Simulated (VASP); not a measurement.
AgI (wurtzite), at 1.04 of the tabulated volume:

```
CELL_PARAMETERS angstrom
      2.32520    -4.02737     0.00000
      2.32520     4.02737     0.00000
      0.00000     0.00000     7.60883
ATOMIC_POSITIONS crystal
  Ag 0.66667 0.33333 0.50000
  Ag 0.33333 0.66667 0.00000
  I  0.66667 0.33333 0.87500
  I  0.33333 0.66667 0.37500
```

The lowest empty band near Γ, direction in plane, from PBE with spin-orbit coupling in VASP (PAW); its two spin partners are averaged. The gap over the points computed is 1.14 eV, and the next band on that side lies 1.29 eV away at the edge.

Numerical set-up: 400 eV cut-off, 6×6×4 Γ-centred mesh, Gaussian smearing of 0.050 eV, potentials Ag I.

```tsv
distance from the edge in k (1/Å)	distance in energy (meV)
0.025	14.0
0.035	27.1
0.050	54.2
0.070	102.3
```

Task: Fit E(1 + αE) = ħ²k²/2m* (ħ²/2m0 = 3.810 eV Å²) and predict the row at 0.095 1/Å.

Result: Least squares on the energies gives the electron mass m* = 0.168 m0 and α = 0.83 per eV, and so 178.1 meV. The run gave 178.0 meV, -0.1 meV from the fit.

Left out are the points closer to the edge than 0.025 1/Å, where the rounding of the levels to 0.1 meV weighs most.

The compound is AgI in the wurtzite structure. The cell was not relaxed at this level.
